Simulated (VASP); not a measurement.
# Si (P1) in VASP: notebook, part 2 of 2

VASP 6.6.1. The steps go on from the part before.

## Step 3: Single point, PBEsol

INCAR

```
SYSTEM = Si
PREC = Accurate
ENCUT = 520
EDIFF = 1E-7
ISMEAR = -1
SIGMA = 0.3
LREAL = Auto
LASPH = .TRUE.
NELM = 100
ALGO = Normal
ISIF = 2
LWAVE = .FALSE.
LCHARG = .FALSE.
GGA = PS
NBANDS = 46
```

KPOINTS

```
Automatic mesh
0
G
  2 2 2
  0 0 0
```

POSCAR

```
Si
1.0
    0.0000000000      5.6889540000      5.6889540000
    5.6889540000      0.0000000000      5.6889540000
    5.6889540000      5.6889540000      0.0000000000
Si
16
Direct
   -0.0929344832     -0.0216560021      0.0452455759
    0.1120680533      0.1703916045      0.0346900326
    0.0176746024      0.2193109665      0.4143204533
    0.1173853752      0.1323441884      0.6585744937
   -0.0724034682      0.4534928565      0.1174381090
    0.1517414273      0.6264332600     -0.0484008132
   -0.0879159860      0.5815919763      0.3843852490
    0.1590626326      0.3946243897      0.6933260490
    0.5521665318      0.0583499181     -0.0469242676
    0.5436060829      0.1451497059      0.2045806663
    0.5234090485     -0.0074266728      0.5578617792
    0.7027653941      0.1579552234      0.5778566675
    0.4868293890      0.4758080308      0.0098172705
    0.6100506350      0.6859696879      0.1324408670
    0.4421287288      0.5440103752      0.5399498748
    0.6873847108      0.5638119064      0.6546721946
```

Potentials or basis: VASP PAW PBE potentials, release 64 (Si).

The run is started by

```console
> cat potpaw_PBE.64/Si/POTCAR > POTCAR
> mpirun -np 1 vasp_std > vasp.out
```

OUTCAR:

```text
SYSTEM = Si
   PREC = Accurate
   ENCUT = 520
   EDIFF = 1E-7
   ISMEAR = -1
   LREAL = Auto
   LASPH = .TRUE.
   NELM = 100
   ISIF = 2
   GGA = PS

 ion  position               nearest neighbor table
   1  0.907  0.978  0.045-  10 2.46   4 2.66   2 2.72   6 2.75   7 2.98   9 2.99
   2  0.112  0.170  0.035-   5 2.23   8 2.37   1 2.72   3 2.94   9 2.98
   3  0.018  0.219  0.414-   4 2.15   5 2.38  12 2.38   7 2.51   2 2.94
   4  0.117  0.132  0.659-   3 2.15   8 2.46   1 2.66  11 2.68
   5  0.928  0.453  0.117-   2 2.23  14 2.28   6 2.28   3 2.38   7 2.74   8 3.12
[... 596 lines left out ...]
  Total       -8.2284702    -10.8171886    -11.8090714      1.2554873     -3.9220069     -4.2940757
  in kB      -35.8015990    -47.0649630    -51.3805878      5.4625529    -17.0644254    -18.6832754
  external PRESSURE =     -44.7490499 kB  Pullay stress =       0.0000000 kB

 VOLUME and BASIS-vectors are now :
 -----------------------------------------------------------------------------
  energy-cutoff  :      520.00
  volume of cell :      368.24
      direct lattice vectors                 reciprocal lattice vectors
     0.000000000  5.688954000  5.688954000    -0.087889619  0.087889619  0.087889619
     5.688954000  0.000000000  5.688954000     0.087889619 -0.087889619  0.087889619
     5.688954000  5.688954000  0.000000000     0.087889619  0.087889619 -0.087889619

 POSITION                                       TOTAL-FORCE (eV/Angst)
 -----------------------------------------------------------------------------------
      5.82315      5.41765     10.72601        -0.803250      0.410762      0.830683
      1.16670      0.83490      1.60690        -1.584961      0.659617     -0.704081
      3.60470      2.45760      1.34820        -1.024841     -1.505840     -0.238463
      4.49950      4.41440      1.42070         1.206085      2.877125      0.313874
      3.24800      5.94515      7.85695         0.628457     -0.454143      0.141414
      8.97735      6.27685      4.42700         0.408394      0.340361      1.706742
[... 8 lines left out ...]
      6.16660      5.58700      5.61010        -0.738723      0.405653      0.034742
      6.93190      7.63490      7.11800         4.309762     -0.381887     -3.510093
 -----------------------------------------------------------------------------------
    total drift:                               -0.006654      0.000885      0.004198

  FREE ENERGIE OF THE ION-ELECTRON SYSTEM (eV)
  ---------------------------------------------------
  free  energy   TOTEN  =       -80.9151826436 eV

  energy  without entropy=      -78.7162105156  energy(sigma->0) =      -79.81569658
```

Run time: 3.3 min. Hardware: 1 thread of Intel Xeon Platinum 8488C (Sapphire Rapids), shared host; peak memory 0.47 GiB.

What came out:

```
Free energy            : -80.9152 eV
Pressure               : -4.5 GPa
Largest force          : 5.571 eV/Å
Band gap on the k mesh : zero (band 32 reaches 4.69 eV, above the bottom of band 33 at 4.55 eV)
```

Forces in eV/Å, atoms in the order of the input:
```
Si  -0.803  0.411  0.831
Si  -1.585  0.660 -0.704
Si  -1.025 -1.506 -0.238
Si   1.206  2.877  0.314
Si   0.628 -0.454  0.141
Si   0.408  0.340  1.707
Si  -3.910 -0.386  3.835
Si  -0.401 -0.399  0.427
Si  -0.125  0.182 -0.869
Si  -0.805  0.536 -0.499
Si  -0.291 -0.195 -0.584
Si   1.303 -0.635 -0.770
Si   1.131 -0.655  1.132
Si   0.697 -0.800 -1.248
Si  -0.739  0.406  0.035
Si   4.310 -0.382 -3.510
```

Stress tensor (GPa, compression positive):
```
-3.58  0.55 -1.87
 0.55 -4.71 -1.71
-1.87 -1.71 -5.14
```

Caveat: the k points lie up to 0.48 Å⁻¹ apart; the PAW data sets were made with another functional, which shifts forces and pressure a little.

## Step 4: Single point, PBEsol

INCAR

```
SYSTEM = Si
  PREC = Accurate
  ENCUT = 520
  EDIFF = 1E-6
  ISMEAR = -1
  SIGMA = 0.3
  LREAL = Auto
  LASPH = .True.
  NELM = 100
  ALGO = Normal
  ISIF = 2
  LWAVE = .False.
  LCHARG = .False.
  GGA = PS
  NBANDS = 46
```

KPOINTS

```
Automatic mesh
0
Gamma
  2 2 2
  0 0 0
```

POSCAR

```
Si
1.0
    0.0000000000      5.6889540000      5.6889540000
    5.6889540000      0.0000000000      5.6889540000
    5.6889540000      5.6889540000      0.0000000000
Si
16
Direct
   -0.0540609047     -0.0711642246      0.0484535470
    0.1756386148      0.0969598278      0.0202673462
    0.0452279980      0.2613661492      0.3918119218
    0.1318959513      0.0915370383      0.7191568081
   -0.0219724048      0.4589595908      0.0643879349
    0.2035875136      0.6237702045     -0.0841279434
   -0.0390669357      0.6215993309      0.3074994103
    0.1709277312      0.4094953132      0.7225932922
    0.4984835525      0.0119441992      0.0033134386
    0.5785773624      0.1379691240      0.1759198615
    0.4767836056     -0.0587102655      0.5371286180
    0.6061571248      0.2231517428      0.6486781226
    0.4947833995      0.5314333707      0.0293551328
    0.5659652020      0.6517630482      0.1997115814
    0.4371453874      0.5606478801      0.5489761387
    0.6410053588      0.6304586045      0.6266266171
```

The run is started by

```console
> cat potpaw_PBE.64/Si/POTCAR > POTCAR
> mpirun -np 1 vasp_std > vasp.out
```

It took 3.3 min on 1 thread of Intel Xeon Platinum 8488C (Sapphire Rapids), shared host; peak memory 0.47 GiB.

The run converged. Its results:

* Free energy: -81.9865 eV
* Pressure: -3.8 GPa
* Largest force: 3.935 eV/Å
* Band gap on the k mesh: zero (band 32 reaches 4.71 eV, above the bottom of band 33 at 4.48 eV)

Forces in eV/Å, atoms in the order of the input:
```
Si   0.811 -0.165  0.577
Si   0.609 -0.786 -0.699
Si   0.196  0.018 -0.232
Si  -0.016 -0.345  0.960
Si  -0.128 -0.594 -1.756
Si   0.106  0.519  1.590
Si   0.355  0.992 -1.238
Si  -0.208 -0.411 -0.552
Si   0.332  1.124  0.638
Si  -0.194 -0.465 -0.068
Si   2.217 -2.628  1.913
Si  -1.262  0.929 -0.544
Si  -1.155 -0.483 -0.789
Si  -1.300 -0.433  1.222
Si   1.387 -0.219 -0.044
Si  -1.750  2.947 -0.978
```

Stress tensor (GPa, compression positive):
```
-4.82 -2.15  1.27
-2.15 -1.83 -1.36
 1.27 -1.36 -4.81
```

Levels at points of the mesh, in eV from the Fermi level:
| k point | band 30 | band 31 | band 32 | band 33 | band 34 | band 35 |
| --- | --- | --- | --- | --- | --- | --- |
| (0.00, 0.00, 0.00) | -0.96 | -0.64 | -0.32 | -0.11 | 0.01 | 0.26 |
| (0.50, 0.00, 0.00) | -0.68 | -0.46 | -0.11 | 0.02 | 0.16 | 0.63 |
| (0.00, 0.50, 0.00) | -0.72 | -0.25 | -0.17 | 0.11 | 0.42 | 0.82 |
| (0.00, 0.00, 0.50) | -0.56 | -0.29 | -0.06 | 0.13 | 0.48 | 0.61 |
| (0.50, 0.50, 0.50) | -1.15 | -0.41 | -0.12 | 0.04 | 0.38 | 0.57 |
| (0.50, 0.50, 0.00) | -0.45 | -0.23 | -0.09 | 0.11 | 0.47 | 0.80 |
| (0.00, 0.50, 0.50) | -0.59 | 0.04 | 0.07 | 0.28 | 0.64 | 0.89 |
| (0.50, 0.00, 0.50) | -0.67 | -0.37 | 0.12 | 0.23 | 0.45 | 0.67 |

Caveat: the k points lie up to 0.48 Å⁻¹ apart; the PAW data sets were made with another functional, which shifts forces and pressure a little.

## Step 5: Single point, PBEsol

INCAR

```
ALGO = Normal
EDIFF = 1E-7
ENCUT = 520
GGA = PS
ISIF = 2
ISMEAR = -1
LASPH = True
LCHARG = True
LELF = True
LREAL = Auto
LVHAR = True
LWAVE = False
NBANDS = 46
NELM = 100
PREC = Accurate
SIGMA = 0.3
```

KPOINTS

```
k-points
0
Gamma
  2 2 2
```

POSCAR

```
Si
1.0
    0.0000000000      5.6889540000      5.6889540000
    5.6889540000      0.0000000000      5.6889540000
    5.6889540000      5.6889540000      0.0000000000
Si
16
Direct
   -0.0286168600     -0.0680617210      0.0568997394
    0.1539914016      0.0971443960      0.0254616226
    0.1002205326      0.2520762165      0.3722564816
    0.1496232875      0.1422932933      0.6970174130
   -0.0318248311      0.4265898441      0.0587893662
    0.2456514853      0.6747989173     -0.1095631991
   -0.0495521672      0.5927100131      0.3377070723
    0.1495002420      0.4295341463      0.6974744391
    0.4983868739     -0.0123221246      0.0335035228
    0.5915410812      0.1549054536      0.1314213474
    0.4818812035      0.0121287674      0.5087226931
    0.5670726112      0.1955631914      0.6579328994
    0.5406266249      0.5040821212     -0.0111444037
    0.6271100100      0.6432816999      0.1674473023
    0.4398611766      0.5726448131      0.5741565145
    0.6811006030      0.6061834917      0.6401791964
```

Potentials or basis: VASP PAW PBE potentials, release 64 (Si).

The run is started by

```console
> cat potpaw_PBE.64/Si/POTCAR > POTCAR
> mpirun -np 1 vasp_std > vasp.out
```

OUTCAR:

```text
EDIFF = 1E-7
   ENCUT = 520
   GGA = PS
   ISIF = 2
   ISMEAR = -1
   LASPH = True
   LREAL = Auto
   NELM = 100
   PREC = Accurate

 ion  position               nearest neighbor table
   1  0.971  0.932  0.057-   2 2.29   6 2.49   7 2.55  10 2.58   4 2.58
   2  0.154  0.097  0.025-   1 2.29   5 2.38   9 2.48   4 2.50   8 2.66
   3  0.100  0.252  0.372-   7 2.30   4 2.48   5 2.67  11 3.11
   4  0.150  0.142  0.697-  11 2.30   8 2.31   3 2.48   2 2.50   1 2.58   6 3.10
   5  0.968  0.427  0.059-  14 2.38   2 2.38   8 2.51   3 2.67   7 3.05   6 3.09
   6  0.246  0.675  0.890-  13 2.38   1 2.49  15 2.53  16 2.96   5 3.09   4 3.10   7 3.11
   7  0.950  0.593  0.338-   3 2.30  16 2.32   1 2.55   5 3.05   6 3.11
   8  0.150  0.430  0.697-   4 2.31   5 2.51  15 2.65   2 2.66  12 2.85
   9  0.498  0.988  0.034-  14 2.27  10 2.38   2 2.48  12 2.54
  10  0.592  0.155  0.131-  13 2.34   9 2.38  11 2.48   1 2.58
  11  0.482  0.012  0.509-   4 2.30  10 2.48  16 2.71  12 2.77   3 3.11
  12  0.567  0.196  0.658-  15 2.50   9 2.54  11 2.77   8 2.85
  13  0.541  0.504  0.989-  16 2.30  10 2.34   6 2.38  14 2.68
  14  0.627  0.643  0.167-   9 2.27   5 2.38  13 2.68  15 2.71
  15  0.440  0.573  0.574-  16 2.41  12 2.50   6 2.53   8 2.65  14 2.71
  16  0.681  0.606  0.640-  13 2.30   7 2.32  15 2.41  11 2.71   6 2.96

  LATTYP: Found a face centered cubic cell.
 ALAT       =    11.3779080000

  Lattice vectors:

 A1 = (   0.0000000000,   5.6889540000,   5.6889540000)
 A2 = (   5.6889540000,   0.0000000000,   5.6889540000)
 A3 = (   5.6889540000,   5.6889540000,   0.0000000000)

Analysis of symmetry for initial positions (statically):
=====================================================================
 Subroutine PRICEL returns:
 Original cell was already a primitive cell.

 Routine SETGRP: Setting up the symmetry group for a
 face centered cubic supercell.

 Subroutine GETGRP returns: Found  1 space group operations
 (whereof  1 operations were pure point group operations)
 out of a pool of 48 trial point group operations.

The static configuration has the point symmetry C_1 .

[... 148 lines left out ...]
   GGA     = PS    functional components
   LHFCALC =     F    Hartree Fock is set to
   AEXX    =    0.0000 exact exchange contribution
   IVDW    =     0    specifies the selected vdW correction
   LEPSILON=     F    determine dielectric tensor
   LRPA    =     F    only Hartree local field effects (RPA)
 non-spin polarized calculation
  energy-cutoff  :      520.00
  volume of cell :      368.24
 maximum number of plane-waves:      9922
 NGX is ok and might be reduce to    60
   NGX = 29   NGY = 29   NGZ = 29

 number of electron      63.9999999 magnetization

 Free energy of the ion-electron system (eV)
  ---------------------------------------------------
  ext. energy  EPLUGINS =         0.00000000
  ---------------------------------------------------
  free energy    TOTEN  =       -83.01174638 eV

  energy without entropy =      -80.89580056  energy(sigma->0) =      -81.95377347

 E-fermi :   4.5800     XC(G=0):  -8.9802

 val. band max:        4.5521494706   @ k =   0.5000   0.0000   0.0000
 cond. band min:       4.6673671759   @ k =   0.0000   0.0000   0.0000
 fundamental gap:      0.1152177054
 Fermi energy:         4.5800422415

 k-point     1 :       0.0000    0.0000    0.0000
  band No.  band energies     occupation
      1      -7.3890      2.00000
      2      -5.7400      2.00000
      3      -4.9928      2.00000
      4      -4.7957      2.00000
      5      -4.7150      2.00000
      6      -4.5258      2.00000
[... 365 lines left out ...]
     43       7.6290      0.00008
     44       7.8943      0.00003
 [bands above 44 left out]

------------------------ aborting loop because EDIFF is reached ----------------------------------------

  FORCE on cell =-STRESS in cart. coord.  units (eV):
  Direction    XX          YY          ZZ          XY          YZ          ZX
  --------------------------------------------------------------------------------------
  -------------------------------------------------------------------------------------
  Total      -10.7428442    -11.9252541    -11.2092318     -1.5253439     -0.1790970      0.5839599
  in kB      -46.7414948    -51.8860921    -48.7707205     -6.6366830     -0.7792407      2.5407760
  external PRESSURE =     -49.1327691 kB  Pullay stress =       0.0000000 kB

 VOLUME and BASIS-vectors are now :
 -----------------------------------------------------------------------------
  energy-cutoff  :      520.00
  volume of cell :      368.24
      direct lattice vectors                 reciprocal lattice vectors
     0.000000000  5.688954000  5.688954000    -0.087889619  0.087889619  0.087889619
     5.688954000  0.000000000  5.688954000     0.087889619 -0.087889619  0.087889619
     5.688954000  5.688954000  0.000000000     0.087889619  0.087889619 -0.087889619

 POSITION                                       TOTAL-FORCE (eV/Angst)
 -----------------------------------------------------------------------------------
      5.62545      5.84985     10.82791        -0.228498     -0.428293     -0.980801
      0.69750      1.02090      1.42870         0.399733      1.049847      0.905930
      3.55180      2.68790      2.00420        -0.553229     -0.154544      0.131210
      4.77480      4.81650      1.66070        -0.180899     -0.562040     -0.951316
      2.76130      5.84235      7.93475         0.146748      0.545702      1.057250
      8.90455      6.46315      5.23640        -0.124115     -0.402899     -0.800753
[... 8 lines left out ...]
      6.52410      5.76870      5.76010        -0.924303     -0.250338     -0.184121
      7.09050      7.51670      7.32330         0.458785     -1.127378      0.765642
 -----------------------------------------------------------------------------------
    total drift:                               -0.006545     -0.004805      0.001694

  FREE ENERGIE OF THE ION-ELECTRON SYSTEM (eV)
  ---------------------------------------------------
  free  energy   TOTEN  =       -83.0117463816 eV

  energy  without entropy=      -80.8958005590  energy(sigma->0) =      -81.95377347
```

It took 3 min on 1 thread of Intel Xeon Platinum 8488C (Sapphire Rapids), shared host; peak memory 0.47 GiB.

What came out:

```
Free energy            : -83.0117 eV
Pressure               : -4.9 GPa
Largest force          : 1.829 eV/Å
Band gap on the k mesh : zero (band 32 reaches 4.89 eV, above the bottom of band 33 at 4.44 eV)
```

Forces in eV/Å, atoms in the order of the input:
```
Si  -0.228 -0.428 -0.981
Si   0.400  1.050  0.906
Si  -0.553 -0.155  0.131
Si  -0.181 -0.562 -0.951
Si   0.147  0.546  1.057
Si  -0.124 -0.403 -0.801
Si   0.136 -0.278  0.647
Si   0.694  0.230  0.650
Si   0.316 -1.588  0.851
Si  -0.235  0.894 -0.836
Si  -0.571  1.304  0.811
Si  -0.062 -0.308 -0.870
Si   1.212  0.704  0.264
Si  -0.485  0.372 -1.460
Si  -0.924 -0.250 -0.184
Si   0.459 -1.127  0.766
```

Stress tensor (GPa, compression positive):
```
-4.67 -0.66  0.25
-0.66 -5.19 -0.08
 0.25 -0.08 -4.88
```

Caveat: the k points lie up to 0.48 Å⁻¹ apart; the PAW data sets were made with another functional, which shifts forces and pressure a little.
